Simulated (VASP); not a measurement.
A (110) film of C (diamond), modelled as a strained bulk cell without vacuum. The strain is along the in-plane [001] axis, the other in-plane axis is held fixed, and the normal axis and ions are relaxed with PBEsol. Gaps from PBEsol in VASP (PAW), over mesh and path in the film cell's folded zone.

```json
[
 {"strain (%)": "-1", "gap (eV)": "3.769"},
 {"strain (%)": "+1", "gap (eV)": "3.866"}
]
```

**Question.** Take the line through the two rows and predict the gap at +2 %.

**Answer.** The slope is 0.048 eV per cent, which gives 3.817 + (0.048)(+2) = 3.91 eV. The run gave 3.71 eV, -0.20 eV from the line, so the dependence isn't linear over this range. The two rows lie on opposite sides of zero strain, where diamond's equivalent valleys and degenerate valence bands split, so different band edges can set the gap on each side and one line through both is a poor guide.

The compound is C in the diamond structure.
